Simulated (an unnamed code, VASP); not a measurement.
# Cross-check of BiN between VASP and the unnamed code

Wanted: the spread between two codes on one cell, functional and k mesh. The cell is taken from a series of runs on this material, whose earlier steps may have relaxed, scaled, displaced or heated it; both programs get it as it stands.

Main program and level: unnamed code; plane waves, with VASP 6.6.1 beside it; PBEsol.

### 1. The starting structure

It takes space group R-3m (No. 166, trigonal). The conventional cell has a = 3.836 Å, b = 3.836 Å, c = 10.472 Å, α = 90.00°, β = 90.00°, γ = 120.00°. Bi has 6 N at 2.82 Å nearest. Nearest to N lie 6 Bi at 2.82 Å. Farther neighbours and most contacts between anions are not listed.

### 2. VASP: relaxation of cell and atoms, PBEsol

The relaxed volume is the usual yardstick between codes: in a stiff, nearly cubic crystal its relative difference is about their pressure difference at one cell divided by the bulk modulus.

Lines of VASP's logs that name or quote its potential files are left out.

Input file INCAR:

```
  PREC = Accurate
  ENCUT = 600
  EDIFF = 1E-7
  ISMEAR = -1
  SIGMA = 0.05
  LREAL = F
  LASPH = T
  NELM = 80
  ALGO = Normal
  ISIF = 3
  LWAVE = F
  LCHARG = F
  GGA = PS
  IBRION = 2
  NSW = 90
  EDIFFG = -0.015
```

Input file POSCAR:

```
BiN
1.0
    1.9180000000      1.1073578160      3.4906666670
   -1.9180000000      1.1073578160      3.4906666670
    0.0000000000     -2.2147156330      3.4906666670
Bi N
1 1
Direct
    0.5000000000      0.5000000000      0.5000000000
    0.0000000000      0.0000000000      0.0000000000
```

Input file KPOINTS:

```
Automatic mesh
0
Gamma
  8 8 8
```

PAW data sets: Bi_d and N (PBE family, release 64).

Command:

```sh
> mpirun -np 1 vasp_std > vasp.out
```

Numbers of over 12 decimals in the logs are rounded to 6 here.

The log of the run:

```text
[banner, memory and clock lines left out]
POSCAR found type information on POSCAR BiN
 POSCAR found :  2 types and       2 ions
|                                                                             |
|                                                                             |
|     You enforced a specific xc type in the INCAR file but a different       |
|     [... a line on the potential file left out ...]
|     I HOPE YOU KNOW WHAT YOU ARE DOING!                                     |
|                                                                             |

 LDA part: xc-table for (Slater+PW92), standard interpolation
 POSCAR, INCAR and KPOINTS ok, starting setup
 FFT: planning ... GRIDC
 FFT: planning ... GRID_SOFT
 FFT: planning ... GRID
 WAVECAR not read
 entering main loop
N       E                     dE             d eps       ncg     rms          rms(c)
DAV:   1     0.156449417132E+03    0.15645E+03   -0.11705E+04  1820   0.181E+03
DAV:   2     0.175679867584E+01   -0.15469E+03   -0.15110E+03  2012   0.408E+02
DAV:   3    -0.121102757444E+02   -0.13867E+02   -0.13499E+02  2270   0.116E+02
DAV:   4    -0.124692934228E+02   -0.35902E+00   -0.35863E+00  2038   0.211E+01
DAV:   5    -0.124793758801E+02   -0.10082E-01   -0.10082E-01  2376   0.334E+00    0.801E+00
DAV:   6    -0.115792013144E+02    0.90017E+00   -0.30160E+01  2516   0.256E+01    0.772E+00
DAV:   7    -0.105144028254E+02    0.10648E+01   -0.73444E+00  2388   0.116E+01    0.168E+00
DAV:   8    -0.104963155263E+02    0.18087E-01   -0.47470E-01  1862   0.529E+00    0.394E-01
DAV:   9    -0.104967737693E+02   -0.45824E-03   -0.11038E-02  2090   0.982E-01    0.194E-01
DAV:  10    -0.104970168500E+02   -0.24308E-03   -0.16924E-03  2082   0.453E-01    0.879E-02
DAV:  11    -0.104969173898E+02    0.99460E-04   -0.76980E-04  2030   0.274E-01    0.389E-02
DAV:  12    -0.104968981572E+02    0.19233E-04   -0.33086E-05  2102   0.506E-02    0.183E-02
DAV:  13    -0.104968946513E+02    0.35059E-05   -0.27292E-05  1886   0.342E-02    0.350E-03
DAV:  14    -0.104968944747E+02    0.17665E-06   -0.90486E-07  1982   0.671E-03    0.156E-03
DAV:  15    -0.104968943915E+02    0.83192E-07   -0.45562E-08  1006   0.230E-03
   1 F= -.10496894E+02 E0= -.10495033E+02  d E =-.104969E+02
[...]
2 F= -.11266787E+02 E0= -.11266226E+02  d E =-.769893E+00
[...]
3 F= -.11594600E+02 E0= -.11593397E+02  d E =-.109771E+01
[...]
4 F= -.11594607E+02 E0= -.11593407E+02  d E =-.109771E+01
[...]
5 F= -.11611796E+02 E0= -.11611425E+02  d E =-.171891E-01
[...]
6 F= -.11615357E+02 E0= -.11615152E+02  d E =-.207492E-01
       N       E                     dE             d eps       ncg     rms          rms(c)
DAV:   1    -0.116155832071E+02   -0.22661E-03   -0.10997E-02  1892   0.108E+00    0.770E-02
DAV:   2    -0.116154556245E+02    0.12758E-03   -0.26121E-04  2410   0.274E-01    0.467E-02
DAV:   3    -0.116153818360E+02    0.73789E-04   -0.11186E-04  2422   0.239E-01    0.620E-03
DAV:   4    -0.116153828321E+02   -0.99615E-06   -0.22435E-05  2042   0.502E-02    0.324E-03
DAV:   5    -0.116153825676E+02    0.26451E-06   -0.12696E-06  2234   0.170E-02    0.129E-03
DAV:   6    -0.116153825154E+02    0.52197E-07   -0.46206E-08   976   0.697E-03
   7 F= -.11615383E+02 E0= -.11615179E+02  d E =-.207752E-01
[... lines that VASP prints between these steps are left out, but for these:]
 ZBRENT: interpolating
 ZBRENT: accuracy reached
 ZBRENT: extrapolating
 reached required accuracy - stopping structural energy minimisation
```

Parts of OUTCAR (step 2):

```text
 ion  position               nearest neighbor table
   1  0.500  0.500  0.500-   2 2.82   2 2.82   2 2.82   2 2.82   2 2.82   2 2.82
   2  0.000  0.000  0.000-   1 2.82   1 2.82   1 2.82   1 2.82   1 2.82   1 2.82

----------------------------------------------------------------------------------------

  volume of cell :      44.4832

  direct lattice vectors                    reciprocal lattice vectors
     1.918000000  1.107357816  3.490666667     0.260688217  0.150508412  0.095492743
    -1.918000000  1.107357816  3.490666667    -0.260688217  0.150508412  0.095492743
     0.000000000 -2.214715633  3.490666667     0.000000000 -0.301016824  0.095492743

 Following reciprocal coordinates:
            Coordinates               Weight
  0.000000  0.000000  0.000000      1.000000
  0.125000  0.000000  0.000000      6.000000
  0.250000  0.000000  0.000000      6.000000
  0.375000 -0.000000 -0.000000      6.000000
  0.500000  0.000000  0.000000      3.000000
  0.125000  0.125000  0.000000      6.000000
  0.250000  0.125000  0.000000     12.000000
  0.375000  0.125000 -0.000000     12.000000
  0.500000  0.125000 -0.000000     12.000000
 -0.375000  0.125000  0.000000     12.000000
 -0.250000  0.125000  0.000000     12.000000
 -0.125000  0.125000  0.000000      6.000000
  0.250000  0.250000  0.000000      6.000000
  0.375000  0.250000 -0.000000     12.000000
  0.500000  0.250000  0.000000     12.000000
 -0.375000  0.250000  0.000000     12.000000
 -0.250000  0.250000  0.000000      6.000000
  0.375000  0.375000 -0.000000      6.000000
  0.500000  0.375000  0.000000     12.000000
 -0.375000  0.375000  0.000000      6.000000
  0.500000  0.500000  0.000000      3.000000
  0.125000  0.125000  0.125000      2.000000
  0.250000  0.125000  0.125000      6.000000
  0.375000  0.125000  0.125000      6.000000
 [... further k-points ...]
   k-points           NKPTS =     65   k-points in BZ     NKDIM =     65   number of bands    NBANDS=     14
[...]
1     -13.9020      2.00000
      2     -13.8934      2.00000
      3     -13.8788      2.00000
      4     -13.8313      2.00000
      5     -13.7984      2.00000
      6      -6.1609      2.00000
      7      -0.5819      2.00000
      8       5.7035      2.00000
      9       7.4438      2.00000
     10       8.7373      1.99886
     11      10.1681      0.00000
     12      12.4026      0.00000
     13      13.3229      0.00000
     14      18.1941      0.00000

 k-point    12 :      -0.1250    0.1250    0.0000
  band No.  band energies     occupation
      1     -13.9093      2.00000
      2     -13.8885      2.00000
      3     -13.8882      2.00000
      4     -13.8398      2.00000
      5     -13.8123      2.00000
      6      -6.9733      2.00000
      7       0.6519      2.00000
      8       6.1628      2.00000
      9       7.2268      2.00000
     10       7.9044      2.00000
     11      12.0840      0.00000
     12      13.5594      0.00000
     13      13.9822      0.00000
     14      17.6778      0.00000

 k-point    13 :       0.2500    0.2500    0.0000
  band No.  band energies     occupation
      1     -13.9428      2.00000
      2     -13.9007      2.00000
      3     -13.8410      2.00000
      4     -13.8409      2.00000
      5     -13.7922      2.00000
      6      -6.3592      2.00000
      7       0.3617      2.00000
      8       5.8209      2.00000
      9       5.8230      2.00000
     10       7.3133      2.00000
     11      11.4405      0.00000
     12      14.6550      0.00000
     13      14.6557      0.00000
     14      14.7113      0.00000

 k-point    14 :       0.3750    0.2500   -0.0000
  band No.  band energies     occupation
      1     -13.9457      2.00000
      2     -13.9272      2.00000
      3     -13.8285      2.00000
      4     -13.8193      2.00000
      5     -13.7759      2.00000
      6      -5.5951      2.00000
      7      -0.3418      2.00000
      8       5.2447      2.00000
      9       5.6389      2.00000
     10       6.2639      2.00000
     11      11.9663      0.00000
     12      13.5823      0.00000
     13      14.3616      0.00000
     14      15.7895      0.00000

 [... further k-points ...]

------------------------ aborting loop because EDIFF is reached ----------------------------------------

  FORCE on cell =-STRESS in cart. coord.  units (eV):
  Direction    XX          YY          ZZ          XY          YZ          ZX
  --------------------------------------------------------------------------------------
  augment   132.23784   132.23784   132.24206    -0.00000    -0.00000    -0.00000
  -------------------------------------------------------------------------------------
  Total        0.0225129      0.0225129      0.0268390      0.0000000     -0.0000000      0.0000000
  in kB        1.0986449      1.0986449      1.3097601      0.0000000     -0.0000000      0.0000000
  external PRESSURE =       1.1690166 kB  Pullay stress =       0.0000000 kB

 VOLUME and BASIS-vectors are now :
 -----------------------------------------------------------------------------
  energy-cutoff  :      600.00
  volume of cell :       32.83
      direct lattice vectors                 reciprocal lattice vectors
     1.796960478  1.037475615  2.935062050     0.278247633  0.160646346  0.113569433
    -1.796960478  1.037475615  2.935062050    -0.278247633  0.160646346  0.113569433
     0.000000000 -2.074951232  2.935062050     0.000000000 -0.321292692  0.113569433

 POSITION                                       TOTAL-FORCE (eV/Angst)
 -----------------------------------------------------------------------------------
      0.00000     -0.00000      4.40259        -0.000000     -0.000000      0.000000
     -0.00000     -0.00000      0.00000         0.000000      0.000000     -0.000000
 -----------------------------------------------------------------------------------
    total drift:                               -0.000000     -0.000000      0.000000

  FREE ENERGIE OF THE ION-ELECTRON SYSTEM (eV)
  ---------------------------------------------------
  free  energy   TOTEN  =       -11.6153825154 eV

  energy  without entropy=      -11.6149757429  energy(sigma->0) =      -11.61517913

 reached required accuracy - stopping structural energy minimisation

[... 10 further parts left out ...]
```

### 3. The unnamed code: relaxation of cell and atoms, PBEsol

The unnamed code runs on its PAW soft_1 files.

The same cell, functional, mesh and smearing now go to the unnamed code, which takes its cutoff from its data sets.

Input file input.yaml:

```yaml
crystal:
  lattice:
    - [1.918, 1.107357816, 3.490666667]
    - [-1.918, 1.107357816, 3.490666667]
    - [0.0, -2.214715633, 3.490666667]
  atoms:
    - { symbol: Bi, position: [0.5, 0.5, 0.5] }
    - { symbol: "N", position: [0.0, 0.0, 0.0] }
kpoints:
  mp_grid: { grid: [8, 8, 8] }
scf:
  occupations: { method: fermi_dirac, width: 0.05 }
hamiltonian:
  xc: pbesol
  pseudopotentials: { kind: paw, paw: { folder: soft_1 }, xc_functional: pbe }
relax:
  f_tol: 0.015
  max_steps: 70
  cell: {}
output:
  forces: true
  stress: true
```

Command:

```sh
> dft run input.yaml --threads 4 --pin off --max-ram 8192MiB --backend cpu --events-out ev --progress --plain --runs-dir out
```

The log of the run:

```text
Engine: dft, aarch64-unknown-linux-gnu
Pseudopotentials: kind: paw
Pseudopotential: Bi, paw, valence charge 15, recommended cutoff 420 eV (normal), soft_1/Bi.paw
Pseudopotential: N, paw, valence charge 5, recommended cutoff 420 eV (normal), soft_1/N.paw
Functional definition: PBEsol
  exchange = pbesol_x
  correlation = pbesol_c
Crystal: 2 atoms, lattice volume = 44.483 Å³
Basis set: ecut = 420 eV, 875 PW (Γ), exchange–correlation on 60×60×60 points (8 copies of the dense FFT grid, shifted against one another)
Bands: 14, of which v1, the nominal top of the filled ones, is band 10 counted from 1 (9 counted from 0)
Symmetry: 12 space group operations
Space group: R-3m (ITA 166), of the structure as read, at distance tolerance 3.5e-5 Å
k-points: 65 of 512
Non-local potential: Bi, projectors of the file, l = 0: 2, l = 1: 2, l = 2: 2, l = 3: 1
Non-local potential: N, projectors of the file, l = 0: 2, l = 1: 2, l = 2: 1
PAW form: soft (Blöchl's): semilocal exchange-correlation on the pseudo side does not see the compensation charge
PAW frozen core: Bi, regenerated for the run's functional, and the local potential with it (the file was generated under x = pbe(κ = 0.804, μ = 0.219515), c = pbe(β = 0.066725))
PAW frozen core: N, regenerated for the run's functional, and the local potential with it (the file was generated under x = pbe(κ = 0.804, μ = 0.219515), c = pbe(β = 0.066725))
PAW one-centre angular grid: Bi, 590 points (default); XC on 64 Gauss nodes
PAW one-centre angular grid: N, 110 points (default); XC on 64 Gauss nodes
Initial density: superposition of atomic densities (chi_scale 0.1, normalization cell, long waves kept (reshape's long-wave potential 0.00 eV rms))
Initial wavefunctions: pseudopotential atomic-orbital guess
Functional: x = pbesol(κ = 0.804, μ = 0.123457), c = pbesol(β = 0.046)
SCF iter   1: F=—  HF=-12620.653836 eV  |F-HF|=—  |Δ(HF+E_count)|=         —  Δρ=3.41e-2  dr2=9.34e-1  ethr=3.10e-3  ⟨swp⟩=6.0  Hψ=5136  notcnv=0
preconditioner: auto → Kerker (q_TF=auto, 2.388 Å⁻¹)  [metal: Δε(μ)=0.044 eV  Ē_g=18.238 eV  σ=0.050 eV  W_gap=0.21  n_scr=14 (ndim 8)  ℏωp=24.9 eV  f_vac=0.000  D(μ)=0.32/eV (n_scr^D=0)]
SCF iter   2: F=—  HF=-12620.581306 eV  |F-HF|=—  |Δ(HF+E_count)|=   7.25e-2  Δρ=2.23e-2  dr2=4.23e-1  ethr=3.10e-3  ⟨swp⟩=1.0  Hψ=1430  notcnv=0
SCF iter   3: F=—  HF=-12620.515244 eV  |F-HF|=—  |Δ(HF+E_count)|=   6.61e-2  Δρ=2.06e-3  dr2=1.49e-3  ethr=2.12e-3  ⟨swp⟩=2.0  Hψ=1121  notcnv=0
SCF iter   4: F=—  HF=-12620.516435 eV  |F-HF|=—  |Δ(HF+E_count)|=   1.19e-3  Δρ=8.27e-4  dr2=2.82e-4  ethr=7.45e-6  ⟨swp⟩=2.4  Hψ=1382  notcnv=0
SCF iter   5: F=—  HF=-12620.516468 eV  |F-HF|=—  |Δ(HF+E_count)|=   3.23e-5  Δρ=1.70e-4  dr2=1.92e-5  ethr=1.41e-6  ⟨swp⟩=2.5  Hψ=1383  notcnv=0
SCF iter   6: F=—  HF=-12620.516461 eV  |F-HF|=—  |Δ(HF+E_count)|=   6.22e-6  Δρ=3.16e-5  dr2=6.06e-7  ethr=9.58e-8  ⟨swp⟩=2.0  Hψ=1167  notcnv=0
SCF iter   7: F=-12620.516462 eV  HF=-12620.516462 eV  |F-HF|=7.06e-9  |Δ(HF+E_count)|=   1.75e-7  Δρ=8.79e-6  dr2=6.61e-8  ethr=5.00e-10  ⟨swp⟩=4.2  Hψ=3107  notcnv=0
SCF 1 converged in 7 iterations: F = -12620.516462 eV  dr2 = 6.61e-8
  greatest PAW one-centre occupation: 0.989 electrons in one spin orbital (limit 2), on the Bi atom at site 0 (counted from 0), in its partial waves of l = 2
relax step   1: F+E_penalty+E_count = -12620.51646157 eV  Δ(F+E_penalty+E_count) = +0.000e0 eV  max|allowed force component| = 3.681e-30 eV/Å  Δτ_max = 0.0000 Å  P = -20.629 GPa  Ω = 44.483 Å³  (7 SCF iters, dr2 threshold 1.00e-7 eV, accepted)
[...]
relax step   7: F+E_penalty+E_count = -12621.63121424 eV  Δ(F+E_penalty+E_count) = +2.683e-3 eV  max|allowed force component| = 1.683e-29 eV/Å  Δτ_max = 0.0000 Å  P = -0.196 GPa  Ω = 32.898 Å³  stress off target by 2.25e-1 GPa  SCF on the basis re-selected at this cell (its energy is not comparable with the rows above)  (6 SCF iters)
[...]
relax step   8: F+E_penalty+E_count = -12621.63129663 eV  Δ(F+E_penalty+E_count) = -8.239e-5 eV  max|allowed force component| = 4.733e-30 eV/Å  Δτ_max = 0.0000 Å  P = +0.007 GPa  Ω = 32.849 Å³  energy of the carried Pulay correction = +4.968e-5 eV  (6 SCF iters, dr2 threshold 1.27e-7 eV, accepted)
[...]
relax step   9: F+E_penalty+E_count = -12621.63119038 eV  Δ(F+E_penalty+E_count) = +1.062e-4 eV  max|allowed force component| = 3.944e-31 eV/Å  Δτ_max = 0.0000 Å  P = +0.005 GPa  Ω = 32.849 Å³  stress off target by 5.45e-3 GPa  SCF on the basis re-selected at this cell (its energy is not comparable with the rows above)  (8 SCF iters)
basis re-selected at this cell: Δ(F+E_penalty+E_count) = +1.062e-4 eV, ΔP = -0.003 GPa vs the last step (what re-selecting the basis moved, of the pressure what is left beyond the Pulay correction that the steps carried, after the strain that the cell walked since its last selection, with what the two solves' SCF thresholds leave and, on support functions, any second-order correction that the steps lacked; it is no m [...]
SCF converged after 8 iterations
Free energy (F): -12621.631190 eV
Harris-Foulkes:  -12621.631190 eV  (|F-HF|=3.64e-12)
Internal energy: -12621.630778 eV  (E = F + TS)
E sigma→0 (E₀):  -12621.630984 eV
Entropy (-TS):   -0.000413 eV (-0.206 meV/atom)
Fermi energy:    13.431007 eV
--- Per-component energies (eV) ---
  E_band       = -27.873160
  E_kinetic    = 376.415335
  E_local      = -1168.876298  (includes V_loc(G=0)·N_el)
  E_nonlocal   = 447.655737
  E_hartree    = 417.379605
  E_xc         = -210.422733
  E_vxc        = -207.072177  (∫ρ·V_xc dr)
  E_paw        = -10629.130089  (= ΣΔE_a)
  E_vpaw       = -310.755947  (= ΣTr[D̂ρ^β])
  E_aug_tail   = 0.000978  (compensation charges beyond the density's cutoff)
  E_ewald      = -1854.771208
  E_core_change = 0.117893  (= ΣΔE_core)
  E_smearing   = -0.000413  (= −TS)
  E_closure    = -0.000000  (closes the sum)
  Σ components = -12621.631190   (vs F -12621.631190, Δ=0.00e0)
--- Forces (eV/Å), atoms counted from 1 ---
  atom   1  Bi     0.00000000     0.00000000     0.00000000
  atom   2  N      0.00000000     0.00000000    -0.00000000
  max |Σ_I F_I| component: 7.89e-31 eV/Å
--- Stress (GPa, compression-positive) ---
        0.004054       0.000000      -0.000000
        0.000000       0.004054      -0.000000
       -0.000000      -0.000000       0.005454
  P = ⅓ Tr σ = 0.0045 GPa (0.045 kbar)
--- Relaxed structure (7 steps of the walk, 7 accepted, 2 SCFs on fresh bases) ---
  F+E_penalty+E_count = -12621.63119038 eV   max|allowed force component| = 3.944e-31 eV/Å   (the final SCF, on the basis selected at the relaxed cell)
  cell:  # Å, volume = 32.8492 Å³
    - [1.797429, 1.037746, 2.935156]
    - [-1.797429, 1.037746, 2.935156]
    - [0, -2.075492, 2.935156]
  atoms:
    - { symbol: Bi, position: [0.5, 0.5, 0.5] }
    - { symbol: N, position: [0, 0, 0] }
```

Elapsed: 5.4 s, on 4 threads of Arm Neoverse V1, shared host; peak memory 0.35 GiB.

### 4. Side by side

Known differences besides the potentials themselves: the cutoff is 420 eV in the unnamed code and 600 eV in VASP; the unnamed code makes its cores anew for this functional, VASP keeps those of its PBE data sets; the unnamed code adds a Pulay correction to the stress that steers its cell, VASP none. Total energies have different zeros and are not compared.

Compared:

| quantity | unnamed code | VASP | difference |
| --- | --- | --- | --- |
| volume (Å³) | 32.85 | 32.83 | +0.06 % |
| edge a after relaxation, in the typed setting (Å) | 3.595 | 3.594 | +0.01 % |

### 5. What came out

```yaml
difference_in_volume_relaxation_of_cell_and_atoms_pbesol: 0.055 %
```

The difference in volume is 0.055 % (relaxation of cell and atoms, PBEsol), within the 1.2 % picked in this series as the mark of a large difference, as far as the stopping tolerances let one tell. How closely two codes agree says nothing of how well the functional describes the real material.

[Lines on the potential files, build, host, timing and source positions are cut from VASP's logs without a mark.]

[Logs are printed without paths, hosts, clocks, repeated set-up lines and the standing remarks that a program may print on its own settings, such as how far it seeks lower states.]

[Hosts, paths, dates, database ids (printed as entryN), source tags and the programs' standing remarks are cut or masked in the printed files.]

[VASP runs that did not converge can be left out without a line of their own.]
